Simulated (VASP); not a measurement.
Enthalpies of CaS started in several structure types, each of which keeps its space group, in meV/atom over the rock salt form. Calculation: PBEsol GGA, VASP's PBE PAW potentials (set 64) (plane waves; VASP).

```tsv
P (GPa)	rock salt	CsCl type	zinc blende
0	0	344	327
5	0	284	550
10	0	229	740
20	0	128	1064
30	0	36	1339
45	0	-92	1693
```

### Question
Which of these forms is stable at each pressure?

### Answer
The rock salt form is lowest at zero pressure; CsCl type takes over from rock salt near 34 GPa (by linear interpolation, static lattice, among these forms alone).

Structures that changed their space group on the way, and pressures that one of them lacks, are left out.
